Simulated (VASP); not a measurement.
# LiBe (Pm-3m) in VASP: single point with PBE

Aim: the single point of LiBe with PBE.

Everything below comes from runs of VASP 6.6.1. Logs are shortened: lines on timing, memory, paths and dates and some standing lists are left out, and cuts for length are marked.

**1. The crystal as given**

The structure is cubic, space group Pm-3m (No. 221). Conventional cell: a = 2.816 Å, b = 2.816 Å, c = 2.816 Å, α = 90.00°, β = 90.00°, γ = 90.00°. Li (site symmetry m-3m) has 8 Be at 2.44 Å as nearest neighbours. Be (site symmetry m-3m) is surrounded by 8 Li at 2.44 Å.

The cell was built by a generator and needn't be a form met in nature.

**2. Single point, PBE**

Input file INCAR:

```
SYSTEM = LiBe
ALGO     = Fast           ! electronic algorithm
EDIFF    = 1E-6           ! SCF threshold, eV
ENCUT    = 520            ! plane-wave cutoff, eV
GGA      = PE             ! functional
ISIF     = 2              ! what is computed and relaxed
ISMEAR   = 0              ! smearing method
LASPH    = .TRUE.         ! aspherical terms in the spheres
LCHARG   = .TRUE.         ! write CHGCAR
LELF     = .TRUE.         ! ELF
LREAL    = .FALSE.        ! projectors in reciprocal space
LVHAR    = .TRUE.       
LWAVE    = .FALSE.        ! write WAVECAR
NBANDS   = 10             ! bands
NELM     = 100            ! most SCF steps
PREC     = Accurate       ! precision mode
SIGMA    = 0.1            ! smearing width, eV
```

Input file KPOINTS:

```
k-points
0
G
  20 20 20
  0 0 0
```

Input file POSCAR:

```
LiBe
1.0
    2.8164576062      0.0000000000      0.0000000000
    0.0000000000      2.8164576062      0.0000000000
    0.0000000000      0.0000000000      2.8164576062
Li Be
1 1
Direct
    0.0000000000      0.0000000000      0.0000000000
    0.5000000000      0.5000000000      0.5000000000
```

Potentials or basis: VASP PAW PBE potentials, release 64 (Li_sv, Be).

Run with:

```sh
$ cat potpaw_PBE.64/Li_sv/POTCAR potpaw_PBE.64/Be/POTCAR > POTCAR
$ mpirun -np 1 vasp_std > vasp.out
```

OUTCAR:

```text
SYSTEM = LiBe
   EDIFF = 1E-6
   ENCUT = 520
   GGA = PE
   ISIF = 2
   ISMEAR = 0
   LASPH = .TRUE.
   LREAL = .FALSE.
   NELM = 100
   PREC = Accurate

 ion  position               nearest neighbor table
   1  0.000  0.000  0.000-   2 2.44   2 2.44   2 2.44   2 2.44   2 2.44   2 2.44   2 2.44   2 2.44

   2  0.500  0.500  0.500-   1 2.44   1 2.44   1 2.44   1 2.44   1 2.44   1 2.44   1 2.44   1 2.44

  LATTYP: Found a simple cubic cell.
 ALAT       =     2.8164576062

  Lattice vectors:

 A1 = (   2.8164576062,   0.0000000000,   0.0000000000)
 A2 = (   0.0000000000,   2.8164576062,   0.0000000000)
 A3 = (   0.0000000000,   0.0000000000,   2.8164576062)

Analysis of symmetry for initial positions (statically):
=====================================================================
 Subroutine PRICEL returns:
 Original cell was already a primitive cell.

 Routine SETGRP: Setting up the symmetry group for a
 simple cubic supercell.

 Subroutine GETGRP returns: Found 48 space group operations
 (whereof 48 operations were pure point group operations)
 out of a pool of 48 trial point group operations.

The static configuration has the point symmetry O_h .

Analysis of symmetry for dynamics (positions and initial velocities):
=====================================================================
 Subroutine PRICEL returns:
 Original cell was already a primitive cell.

 Routine SETGRP: Setting up the symmetry group for a
 simple cubic supercell.

 Subroutine GETGRP returns: Found 48 space group operations
 (whereof 48 operations were pure point group operations)
 out of a pool of 48 trial point group operations.

The dynamic configuration has the point symmetry O_h .

 Subroutine INISYM returns: Found 48 space group operations
 (whereof 48 operations are pure point group operations),
 and found     1 'primitive' translations

----------------------------------------------------------------------------------------

                                     Primitive cell

  volume of cell :      22.3414

  direct lattice vectors                    reciprocal lattice vectors
     2.816457606  0.000000000  0.000000000     0.355055939  0.000000000  0.000000000
     0.000000000  2.816457606  0.000000000     0.000000000  0.355055939  0.000000000
     0.000000000  0.000000000  2.816457606     0.000000000  0.000000000  0.355055939

  length of vectors
     2.816457606  2.816457606  2.816457606     0.355055939  0.355055939  0.355055939

  position of ions in fractional coordinates (direct lattice)
     0.000000000  0.000000000  0.000000000
     0.500000000  0.500000000  0.500000000

  ion indices of the primitive-cell ions
   primitive index   ion index
                 1           1
                 2           2

----------------------------------------------------------------------------------------

 KPOINTS: k-points

Automatic generation of k-mesh.
 Grid dimensions read from file:
 generate k-points for:   20   20   20

 Generating k-lattice:

  Cartesian coordinates                     Fractional coordinates (reciprocal lattice)
     0.017752797  0.000000000  0.000000000     0.050000000  0.000000000  0.000000000
     0.000000000  0.017752797  0.000000000     0.000000000  0.050000000  0.000000000
     0.000000000  0.000000000  0.017752797     0.000000000  0.000000000  0.050000000

  Length of vectors
     0.017752797  0.017752797  0.017752797

  Shift w.r.t. Gamma in fractional coordinates (k-lattice)
     0.000000000  0.000000000  0.000000000

 Subroutine IBZKPT returns following result:
 ===========================================

 Found    286 irreducible k-points:

 Following reciprocal coordinates:
            Coordinates               Weight
  0.000000  0.000000  0.000000      1.000000
  0.050000  0.000000  0.000000      6.000000
  0.100000  0.000000  0.000000      6.000000
  0.150000  0.000000  0.000000      6.000000
  0.200000  0.000000  0.000000      6.000000
  0.250000  0.000000  0.000000      6.000000
[... 16 lines left out ...]
  0.150000  0.100000  0.000000     24.000000
  0.200000  0.100000  0.000000     24.000000
 [... further k-points ...]
   k-points           NKPTS =    286   k-points in BZ     NKDIM =    286   number of bands    NBANDS=     10
   number of dos      NEDOS =    301   number of ions     NIONS =      2
   total plane-waves  NPLWV =  13824
   dimension x,y,z NGX =    24 NGY =   24 NGZ =   24
   dimension x,y,z NGXF=    48 NGYF=   48 NGZF=   48
   ions per type =               1   1
   NGX,Y,Z   is equivalent  to a cutoff of  14.17, 14.17, 14.17 a.u.
   NGXF,Y,Z  is equivalent  to a cutoff of  28.33, 28.33, 28.33 a.u.
 SYSTEM =  LiBe
   PREC   = accura    normal or accurate (medium, high low for compatibility)
   ISTART =      0    job   : 0-new  1-cont  2-samecut
   ICHARG =      2    charge: 1-file 2-atom 10-const
   ISPIN  =      1    spin polarized calculation?
   LNONCOLLINEAR =      F non collinear calculations
   LSORBIT =      F    spin-orbit coupling
   LASPH  =      T    aspherical Exc in radial PAW
   ENCUT  =  520.0 eV  38.22 Ry    6.18 a.u.   5.24  5.24  5.24*2*pi/ulx,y,z
   NELM   =    100;   NELMIN=  2; NELMDL= -5     # of ELM steps
   EDIFF  = 0.1E-05   stopping-criterion for ELM
   LREAL  =      F    real-space projection
   EDIFFG = 0.1E-04   stopping-criterion for IOM
   NSW    =      0    number of steps for IOM
   IBRION =     -1    ionic relax: 0-MD 1-quasi-New 2-CG
   NFREE  =      0    steps in history (QN), initial steepest desc. (CG)
   ISIF   =      2    stress and relaxation
   ISYM   =      2    0-nonsym 1-usesym 2-fastsym
   POTIM  = 0.5000    time-step for ionic-motion
   TEBEG  =    0.0;   TEEND  =   0.0 temperature during run
   PSTRESS=    0.0 pullay stress
   NELECT =       5.0000    total number of electrons
   NUPDOWN=      -1.0000    fix difference up-down
   EMIN   =  10.00;   EMAX   =-10.00  energy-range for DOS
   EFERMI =   0.00;   METHOD = LEGACY
   ISMEAR =     0;   SIGMA  =   0.10  broadening in eV -4-tet -1-fermi 0-gaus
   EFERMI_NEDOS =   21; number of points for ismear=-14 and -15
   IALGO  =     68    algorithm
   IMIX   =      4    mixing-type and parameters
     AMIX     =   0.40;   BMIX     =  1.00
     AMIX_MAG =   1.60;   BMIX_MAG =  1.00
  volume/ion in A,a.u.               =      11.17        75.38
  Fermi-wavevector in a.u.,A,eV,Ry     =   0.993943  1.878280 13.441513  0.987923
  Thomas-Fermi vector in A             =   2.125860
   LORBIT       =      0    0 simple, 1 ext, 2 COOP (PROOUT), +10 PAW based schemes
   GGA     = PE    functional components
   LHFCALC =     F    Hartree Fock is set to
   AEXX    =    0.0000 exact exchange contribution
   IVDW    =     0    specifies the selected vdW correction
   LEPSILON=     F    determine dielectric tensor
   LRPA    =     F    only Hartree local field effects (RPA)
 non-spin polarized calculation
 RMM-DIIS sequential band-by-band and
 Gauss-broadening in eV      SIGMA  =   0.10
  energy-cutoff  :      520.00
  volume of cell :       22.34
 maximum number of plane-waves:       624
 NGX is ok and might be reduce to    24
   NGX = 11   NGY = 11   NGZ = 11

 number of electron       5.0000004 magnetization

 Free energy of the ion-electron system (eV)
  ---------------------------------------------------
  ext. energy  EPLUGINS =         0.00000000
  ---------------------------------------------------
  free energy    TOTEN  =        -4.94373565 eV

  energy without entropy =       -4.93997305  energy(sigma->0) =       -4.94185435

 E-fermi :   2.8404     XC(G=0):  -9.1364

 val. band max:        2.8357902623   @ k =   0.5000   0.4500   0.2500
 cond. band min:       2.8662448614   @ k =   0.4000   0.2500   0.2500
 fundamental gap:      0.0304545990
 Fermi energy:         2.8403727451

 k-point     1 :       0.0000    0.0000    0.0000
  band No.  band energies     occupation
      1     -41.7925      2.00000
      2      -3.6164      2.00000
      3       9.0312      0.00000
      4       9.0312      0.00000
      5       9.0312      0.00000
      6      13.5599      0.00000
      7      13.5599      0.00000
      8      21.4630      0.00000
      9      22.5324      0.00000
     10      22.5324      0.00000

 k-point     2 :       0.0500    0.0000    0.0000
  band No.  band energies     occupation
      1     -41.7920      2.00000
      2      -3.5844      2.00000
      3       8.6025      0.00000
      4       9.0718      0.00000
      5       9.0718      0.00000
      6      13.6067      0.00000
      7      14.0504      0.00000
      8      21.4618      0.00000
      9      22.3650      0.00000
     10      22.3829      0.00000

 k-point     3 :       0.1000    0.0000    0.0000
  band No.  band energies     occupation
      1     -41.7907      2.00000
      2      -3.4883      2.00000
      3       7.6478      0.00000
      4       9.1934      0.00000
      5       9.1934      0.00000
      6      13.7473      0.00000
      7      15.1760      0.00000
      8      21.4709      0.00000
      9      21.8812      0.00000
     10      21.8818      0.00000

 k-point     4 :       0.1500    0.0000    0.0000
  band No.  band energies     occupation
      1     -41.7885      2.00000
      2      -3.3280      2.00000
      3       6.5378      0.00000
      4       9.3940      0.00000
      5       9.3940      0.00000
      6      13.9813      0.00000
      7      16.5083      0.00000
      8      21.1408      0.00000
      9      21.1459      0.00000
     10      21.5498      0.00000

 k-point     5 :       0.2000    0.0000    0.0000
  band No.  band energies     occupation
      1     -41.7858      2.00000
      2      -3.1036      2.00000
      3       5.4179      0.00000
      4       9.6702      0.00000
      5       9.6702      0.00000
      6      14.3084      0.00000
      7      17.7537      0.00000
      8      20.2344      0.00000
      9      20.2346      0.00000
     10      21.8078      0.00000

 k-point     6 :       0.2500    0.0000    0.0000
  band No.  band energies     occupation
      1     -41.7829      2.00000
      2      -2.8156      2.00000
      3       4.3412      0.00000
      4      10.0159      0.00000
      5      10.0159      0.00000
      6      14.7278      0.00000
      7      18.6092      0.00000
      8      19.2527      0.00000
      9      19.2527      0.00000
     10      21.6241      0.00000
[... 183 lines left out ...]
 k-point    21 :       0.5000    0.0500    0.0000
  band No.  band energies     occupation
      1     -41.7729      2.00000
      2      -0.9006      2.00000
      3       0.6311      2.00000
      4      11.4885      0.00000
      5      11.8253      0.00000
      6      15.2859      0.00000
      7      15.8119      0.00000
      8      17.9399      0.00000
      9      19.0882      0.00000
     10      19.5000      0.00000

 k-point    22 :       0.1000    0.1000    0.0000
  band No.  band energies     occupation
      1     -41.7889      2.00000
      2      -3.3597      2.00000
      3       7.3216      0.00000
      4       8.3853      0.00000
      5       9.3547      0.00000
      6      14.7000      0.00000
      7      15.9357      0.00000
      8      20.9981      0.00000
      9      21.4605      0.00000
     10      21.5596      0.00000

 k-point    23 :       0.1500    0.1000    0.0000
  band No.  band energies     occupation
      1     -41.7867      2.00000
      2      -3.1990      2.00000
      3       6.4705      0.00000
      4       8.3647      0.00000
      5       9.5540      0.00000
      6      15.0952      0.00000
      7      17.0575      0.00000
      8      20.1543      0.00000
      9      20.9042      0.00000
     10      21.5092      0.00000

 k-point    24 :       0.2000    0.1000    0.0000
  band No.  band energies     occupation
      1     -41.7841      2.00000
      2      -2.9740      2.00000
      3       5.4336      0.00000
      4       8.5835      0.00000
      5       9.8283      0.00000
      6      15.4425      0.00000
      7      18.1901      0.00000
      8      19.2170      0.00000
      9      20.1508      0.00000
     10      21.5999      0.00000

 [... further k-points ...]
[... 5 lines left out ...]
  --------------------------------------------------------------------------------------
  -------------------------------------------------------------------------------------
  Total       -0.0006489     -0.0006489     -0.0006489     -0.0000000     -0.0000000     -0.0000000
  in kB       -0.0465377     -0.0465377     -0.0465377     -0.0000000     -0.0000000     -0.0000000
  external PRESSURE =      -0.0465377 kB  Pullay stress =       0.0000000 kB

 VOLUME and BASIS-vectors are now :
 -----------------------------------------------------------------------------
  energy-cutoff  :      520.00
  volume of cell :       22.34
      direct lattice vectors                 reciprocal lattice vectors
     2.816457606  0.000000000  0.000000000     0.355055939  0.000000000  0.000000000
     0.000000000  2.816457606  0.000000000     0.000000000  0.355055939  0.000000000
     0.000000000  0.000000000  2.816457606     0.000000000  0.000000000  0.355055939

 POSITION                                       TOTAL-FORCE (eV/Angst)
 -----------------------------------------------------------------------------------
      0.00000      0.00000      0.00000         0.000000      0.000000      0.000000
      1.40823      1.40823      1.40823         0.000000      0.000000      0.000000
 -----------------------------------------------------------------------------------
    total drift:                                0.000000      0.000000      0.000000

  FREE ENERGIE OF THE ION-ELECTRON SYSTEM (eV)
  ---------------------------------------------------
  free  energy   TOTEN  =        -4.9437356506 eV

  energy  without entropy=       -4.9399730506  energy(sigma->0) =       -4.94185435
```

Run time: 35 s. Hardware: 1 thread of Intel Xeon Platinum 8375C at 2.90GHz (Ice Lake), shared host; peak memory 0.17 GiB.

What came out:

| Quantity | Value |
| --- | --- |
| Free energy | -4.9437 eV |
| Band gap on the k mesh | none (metal or under the smearing width) |

Caveat: the cutoff is under 1.25 times the usual one of these potentials, so pressure, stress and relaxed cells hold a basis-set (Pulay) error.
